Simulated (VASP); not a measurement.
# A slab model of Ga2O3 (0001), 6 units, part 2 of 2

How does Ga2O3 (0001), 6 units behave as a surface?

VASP 6.6.1; PBE; plane waves and PAW (Ga, O).

So far. Step 2 (Relaxing the slab): The run ended after 37 ionic steps, 3.179 eV below its first step, once the forces on the free atoms met EDIFFG = -0.03. Step 3 (Vacuum level and density of states): The vacuum level lies 6.62 eV above the highest filled level at the upper face; both faces agree, as the slab has next to no dipole.

## 4. The slab in a field, field -0.1 (continued)

Force (size) by element, in eV/Å:

| element | atoms | mean | spread (r.m.s.) | least | largest |
| --- | --- | --- | --- | --- | --- |
| Ga | 12 | 0.0731 | 0.0158 | 0.0439 | 0.0987 |
| O | 18 | 0.0507 | 0.0095 | 0.0315 | 0.0604 |

The atoms with the largest values:

| atom | x, y, z (Å) | force (eV/Å) |
| --- | --- | --- |
| Ga3 | 0.00, 0.00, 10.91 | 0.0000, 0.0000, 0.0987 |
| Ga9 | 0.00, 0.00, 17.98 | 0.0000, 0.0000, 0.0884 |
| Ga7 | 2.49, 1.44, 15.72 | 0.0000, 0.0000, 0.0879 |
| Ga8 | 0.00, 2.88, 17.47 | 0.0000, 0.0000, 0.0853 |
| Ga2 | 0.00, 2.88, 10.58 | 0.0000, 0.0000, 0.0791 |
| Ga12 | 0.00, 0.00, 21.35 | 0.0000, 0.0000, 0.0751 |
| Ga5 | 0.00, 2.88, 13.38 | 0.0000, 0.0000, 0.0723 |
| Ga6 | 0.00, 0.00, 15.13 | 0.0000, 0.0000, 0.0696 |

VASP counts the dipole in electrons times Å, so a positive number points the physical dipole along −c. A positive EFIELD is likewise a physical field along −c.

Energy at zero smearing: -177.20596 eV.

## 5. The slab in a field, field 0.1

INCAR

```
SYSTEM = Ga2O3
PREC = Normal
ENCUT = 400
EDIFF = 1E-06
NELM = 120
ISMEAR = 0
SIGMA = 0.05
LREAL = Auto
ALGO = Fast
GGA = PE
NBANDS = 96
LORBIT = 11
LWAVE = .FALSE.
LCHARG = .FALSE.
KPAR = 4
IDIPOL = 3
LDIPOL = .TRUE.
DIPOL = 0.5 0.5 0.5
EFIELD = 0.1
LVHAR = .TRUE.
```

POSCAR

```
Ga2O3
1.0
    4.9800000000      0.0000000000      0.0000000000
   -2.4900000000      4.3128065100      0.0000000000
    0.0000000000      0.0000000000     30.8480333333
Ga O
12 18
Direct
    0.6666666700      0.3333333300      0.3078514223
    0.3333333300      0.6666666700      0.3429175583
    0.0000000000      0.0000000000      0.3536990436
    0.6666666700      0.3333333300      0.4170249746
    0.3333333300      0.6666666700      0.4336515046
    0.0000000000      0.0000000000      0.4903248235
    0.6666666700      0.3333333300      0.5096751765
    0.3333333300      0.6666666700      0.5663484954
    0.0000000000      0.0000000000      0.5829750254
    0.6666666700      0.3333333300      0.6463009564
    0.3333333300      0.6666666700      0.6570824417
    0.0000000000      0.0000000000      0.6921485777
    0.2963692930      0.9790005232      0.3115982600
    0.0209994768      0.3173687698      0.3115982600
    0.6826312302      0.7036307070      0.3115982600
    0.0251174928      0.6685875247      0.3873125774
    0.3314124753      0.3565299781      0.3873125774
    0.6434700219      0.9748825072      0.3873125774
    0.9704184104      0.3355949288      0.4627067720
    0.6644050712      0.6348234717      0.4627067720
    0.3651765283      0.0295815896      0.4627067720
    0.6962482596      0.9977384012      0.5372932280
    0.0022615988      0.6985098583      0.5372932280
    0.3014901417      0.3037517404      0.5372932280
    0.6415491672      0.6647458153      0.6126874226
    0.3352541847      0.9768033619      0.6126874226
    0.0231966381      0.3584508328      0.6126874226
    0.3702973770      0.3543328068      0.6884017400
    0.6456671932      0.0159645602      0.6884017400
    0.9840354398      0.6297026230      0.6884017400
```

KPOINTS

```
Automatic mesh
0
Gamma
6 6 1
0 0 0
```

Potentials, in the order of the species: Ga and O (PBE family, release 64).

On the command line:

```
$ mpirun -np 4 vasp_std
```

The job ended after 2.3 min (4 MPI ranks of Intel Xeon Platinum 8488C (Sapphire Rapids), shared host; peak memory 1.8 GiB).

Numbers from this step:

```
Fermi energy  : -2.273 eV
dipole moment : 0, 0, 0.1287 e·Å
```

The planar average of the electrostatic potential oscillates, so the rows of the table below give means over windows of 1 Å about each position, cut where the curve ends. Its maxima inside the range that stand out by 2 % of the span (Å: eV): 0.4: 7.16, 10.8: -0.573, 12.8: -0.174, 15.0: -0.302, 17.9: -0.299, 20.1: -0.787, 23.5: 5.90. Its minima: 9.8: -7.81, 12.0: -5.97, 14.3: -7.01, 16.6: -7.07, 18.9: -6.14, 21.0: -8.07, 30.5: 5.23.

Zero at the Fermi level. Planar average of the electrostatic potential against height; means over each step:

| height (Å) | planar average of the electrostatic potential (eV) |
| --- | --- |
| 0 | 6.88 |
| 1 | 7.09 |
| 2 | 6.99 |
| 3 | 6.89 |
| 4 | 6.79 |
| 5 | 6.69 |
| 6 | 6.59 |
| 7 | 6.48 |
| 8 | 6.11 |
| 9 | 0.807 |
| 10 | -5.48 |
| 11 | -1.11 |
| 12 | -4.62 |
| 13 | -0.333 |
| 14 | -4.47 |
| 15 | -1.55 |
| 16 | -2.49 |
| 17 | -3.61 |
| 18 | -0.738 |
| 19 | -4.79 |
| 20 | -1.32 |
| 21 | -6.16 |
| 22 | 2.11 |
| 23 | 5.80 |
| 24 | 5.87 |
| 25 | 5.78 |
| 26 | 5.68 |
| 27 | 5.58 |
| 28 | 5.48 |
| 29 | 5.38 |
| 30 | 5.28 |

Force (size) by element, in eV/Å:

| element | atoms | mean | spread (r.m.s.) | least | largest |
| --- | --- | --- | --- | --- | --- |
| Ga | 12 | 0.0731 | 0.0158 | 0.0439 | 0.0987 |
| O | 18 | 0.0507 | 0.0095 | 0.0315 | 0.0604 |

The atoms with the largest values:

| atom | x, y, z (Å) | force (eV/Å) |
| --- | --- | --- |
| Ga10 | 2.49, 1.44, 19.94 | 0.0000, 0.0000, -0.0987 |
| Ga4 | 2.49, 1.44, 12.86 | 0.0000, 0.0000, -0.0884 |
| Ga6 | 0.00, 0.00, 15.13 | 0.0000, 0.0000, -0.0879 |
| Ga5 | 0.00, 2.88, 13.38 | 0.0000, 0.0000, -0.0853 |
| Ga11 | 0.00, 2.88, 20.27 | 0.0000, 0.0000, -0.0791 |
| Ga1 | 2.49, 1.44, 9.50 | 0.0000, 0.0000, -0.0751 |
| Ga8 | 0.00, 2.88, 17.47 | 0.0000, 0.0000, -0.0723 |
| Ga7 | 2.49, 1.44, 15.72 | 0.0000, 0.0000, -0.0696 |

Energy at zero smearing: -177.20596 eV.

## 6. Putting the energies together

This step: slab, PBE; plane waves and PAW (VASP 6.6.1).

This step runs nothing: it gathers the runs above.

Numbers from this step:

| Item | Value |
| --- | --- |
| polarisability per area of the slab or monolayer | 0.8629 Å |
| ionisation potential at the upper face | 6.623 eV |

VASP counts both for electrons: a positive EFIELD is a field along -c, and a positive dipole, in electrons times A, points along -c. Field, by row:

| EFIELD (eV/Å) | dipole along z (e Å) | energy change (eV) |
| --- | --- | --- |
| -0.1 | -0.1287 | -0.006892 |
| 0 | 0 | 0 |
| 0.1 | 0.1287 | -0.006892 |

The polarisability is the slope of the dipole against the field, as a volume for each unit of area.

## 7. Slab, bad settings

This step: PBE; plane waves and PAW (Ga, O) (VASP 6.6.1).

As a lesson, the run is repeated with a fault in its input.

INCAR

```
SYSTEM = Ga2O3
PREC = Normal
ENCUT = 400
EDIFF = 1E-06
NELM = 52
ISMEAR = 0
SIGMA = 0.05
LREAL = Auto
ALGO = Fast
GGA = QQ
NBANDS = 96
LORBIT = 11
LWAVE = .FALSE.
LCHARG = .FALSE.
KPAR = 4
IDIPOL = 3
LDIPOL = .TRUE.
DIPOL = 0.5 0.5 0.5
LVHAR = .TRUE.
LVACPOTAV = .TRUE.
```

POSCAR is that of step 5.

KPOINTS is that of step 5.

On the command line:

```
$ mpirun -np 4 vasp_std
```

The job ended after 5.2 s (4 MPI ranks).

The run ended with an error.

VASP's message: “Error: One of the selected functionals does not exist.”. No number of this run is used.

The fault in the input: unknown functional word (GGA = "QQ"). Use a GGA word that VASP lists.

## 8. Results

| Item | Value |
| --- | --- |
| ionisation potential of the clean slab | 6.62 eV |
| polarisability per area of the slab or monolayer | 0.863 Å |

What this shows: The ionisation potential is 6.62 eV at both faces. The atom that ends on top (Ga) moved inwards by 0.50 Å, counted from the mean of all atoms. Semilocal band edges put the ionisation potential too low and the gap too small. The cell in the plane was kept as given and was not relaxed here. The slab has a gap, so the level below the vacuum is counted from the highest filled level.

[Lines on the potential files, build, host, timing and source positions are cut from VASP's logs without a mark.]

[Logs are printed without paths, hosts, clocks, repeated set-up lines and the standing remarks that a program may print on its own settings, such as how far it seeks lower states.]

[Hosts, paths, dates, database ids (printed as entryN), source tags and the programs' standing remarks are cut or masked in the printed files.]

[Runs that stopped without an error message from VASP are left out.]

[In band tables of VASP the shares of atoms and orbitals are scaled to a sum of 1 inside the atoms' spheres.]
